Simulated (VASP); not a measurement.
A convergence study with VASP on PbTe (rock salt): a few settings are varied, all else stays as given below, so the limit is that of these other settings. The cell's lengths are 1 % over those of the tabulated start and one atom is moved, so it is off equilibrium.

```xyz
2
Lattice="0.0000 3.2623 3.2623 3.2623 0.0000 3.2623 3.2623 3.2623 0.0000" Properties=species:S:1:pos:R:3 pbc="T T T"
Te     3.2623     3.2623     3.2623
Pb     0.0606     0.0000     0.0000
```

Level of theory: PBE GGA, VASP's PBE PAW potentials (set 64) (plane waves; VASP). The last row used: 550 eV cut-off, 6×6×6 Γ-centred mesh, Gaussian smearing of 0.050 eV, potentials Te Pb_d.

```csv
setting,E (eV/atom),pressure (GPa),electronic steps
"ALGO = Normal, EDIFF = 1E-2",-3.7589,2.00,7
"ALGO = Normal, EDIFF = 1E-3",-3.7598,1.06,9
"ALGO = Normal, EDIFF = 1E-4",-3.7598,0.90,10
"ALGO = Normal, EDIFF = 1E-5",-3.7598,0.83,11
"ALGO = Normal, EDIFF = 1E-6",-3.7598,0.83,12
"ALGO = Normal, EDIFF = 1E-7",-3.7598,0.84,14
"ALGO = Normal, EDIFF = 1E-8",-3.7598,0.84,17
"ALGO = Normal, EDIFF = 1E-9",-3.7598,0.84,19
"ALGO = Fast, EDIFF = 1E-2",-3.7595,2.45,7
"ALGO = Fast, EDIFF = 1E-3",-3.7598,1.24,9
"ALGO = Fast, EDIFF = 1E-4",-3.7598,1.01,10
"ALGO = Fast, EDIFF = 1E-5",-3.7598,0.85,12
"ALGO = Fast, EDIFF = 1E-6",-3.7598,0.83,13
"ALGO = Fast, EDIFF = 1E-7",-3.7598,0.83,16
"ALGO = Fast, EDIFF = 1E-8",-3.7598,0.83,17
"ALGO = Fast, EDIFF = 1E-9",-3.7598,0.84,20
"ALGO = All, EDIFF = 1E-2",-3.7585,2.24,9
"ALGO = All, EDIFF = 1E-3",-3.7597,0.56,11
"ALGO = All, EDIFF = 1E-4",-3.7598,0.86,13
"ALGO = All, EDIFF = 1E-5",-3.7598,0.80,14
"ALGO = All, EDIFF = 1E-6",-3.7598,0.83,17
"ALGO = All, EDIFF = 1E-7",-3.7598,0.85,20
"ALGO = All, EDIFF = 1E-8",-3.7598,0.84,23
"ALGO = All, EDIFF = 1E-9",-3.7598,0.84,30
```

Left out are rungs that failed or repeat a setting and relaxations that didn't move; long series are thinned to 24 rows.

The compound is PbTe in the rock salt structure. The cell was not relaxed at this level, it is distorted from the ideal structure.
